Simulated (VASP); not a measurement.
```yaml
crystal:
  lattice:
    - [-2.14465, 2.16930, 2.10248]
    - [2.14465, -2.16930, 2.10248]
    - [2.14465, 2.16930, -2.10248]
  atoms:
    - { symbol: Na, position: [0.00000, 0.00000, 0.00000] }
```

The base run (VASP): PBE GGA, plane waves, VASP's PBE PAW potentials (set 64). Numerical set-up: 400 eV cut-off, 11×11×11 Γ-centred mesh, first-order Methfessel-Paxton smearing of 0.10 eV, potentials Na_pv.

The charge-density mixing is varied through three tags set together (AMIX, BMIX, IMIX), which the base run leaves at their defaults; ΔE counts from the base run. The base run took about 10 core-seconds. Costs are core time on shared hosts, one run each; read them as rough ratios.

```tsv
setting	cost over the base run	electronic steps	ΔE (meV/atom)
base run	reference	9	0.0
AMIX = 0.2, BMIX = 0.0001, IMIX = 4	within a factor of 2	9	0.0
AMIX = 1.0, BMIX = 0.0001, IMIX = 4	within a factor of 2	10	0.0
AMIX = 0.05, BMIX = 0.0001, IMIX = 4	within a factor of 2	10	0.0
AMIX = 1.0, BMIX = 0.0001, IMIX = 1	within a factor of 2	15	0.0
AMIX = 0.05, BMIX = 1.0, IMIX = 1	[?]	[?]	0.0
```

Some entries are withheld; supply them.

- AMIX = 0.05, BMIX = 1.0, IMIX = 1, cost over the base run: about 4 times
- AMIX = 0.05, BMIX = 1.0, IMIX = 1, electronic steps: 49

Left out are runs that failed, have no time on record or changed the cell.

The material is Na in the bcc structure. The cell was not relaxed at this level, it is distorted from the ideal structure.
